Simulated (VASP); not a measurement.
OSZICAR of a VASP run on Li$_{2}$O (antifluorite):

### OSZICAR
```
       N       E                     dE             d eps       ncg     rms          rms(c)
DAV:   1     0.431311589668E+02    0.43131E+02   -0.63497E+03   700   0.129E+03
DAV:   2    -0.109668490246E+02   -0.54098E+02   -0.51966E+02   810   0.243E+02
DAV:   3    -0.160676095369E+02   -0.51008E+01   -0.50832E+01  1264   0.619E+01
DAV:   4    -0.161243992264E+02   -0.56790E-01   -0.56735E-01   904   0.776E+00
DAV:   5    -0.161250695269E+02   -0.67030E-03   -0.67026E-03  1074   0.563E-01    0.749E+00
DAV:   6    -0.143810085507E+02    0.17441E+01   -0.97251E+00   702   0.198E+01    0.288E+00
DAV:   7    -0.143480796821E+02    0.32929E-01   -0.23339E-01   796   0.408E+00    0.148E+00
DAV:   8    -0.143476168025E+02    0.46288E-03   -0.58749E-02   848   0.303E+00    0.357E-01
DAV:   9    -0.143465090042E+02    0.11078E-02   -0.70377E-03   896   0.775E-01    0.108E-01
DAV:  10    -0.143469973462E+02   -0.48834E-03   -0.97491E-04   756   0.257E-01    0.512E-02
DAV:  11    -0.143469794015E+02    0.17945E-04   -0.42058E-05   960   0.832E-02    0.114E-02
DAV:  12    -0.143469813277E+02   -0.19262E-05   -0.56359E-06   864   0.239E-02    0.267E-03
DAV:  13    -0.143469814641E+02   -0.13638E-06   -0.82056E-07   782   0.928E-03
   1 F= -.14346981E+02 E0= -.14346981E+02  d E =-.130035E-14
```

Task: Which electronic solver shows in the log?

Result: It is blocked Davidson (ALGO = Normal, or the opening steps of other solvers). The INCAR had ALGO = Normal.

Task: Can the final energy be trusted as converged?

Result: Self-consistency was reached. It stopped with EDIFF = 1E-6, NELM = 100 (PBE GGA, plane waves, VASP's PBE PAW potentials (set 64)).

The compound is Li2O in the antifluorite structure. The cell was not relaxed at this level.
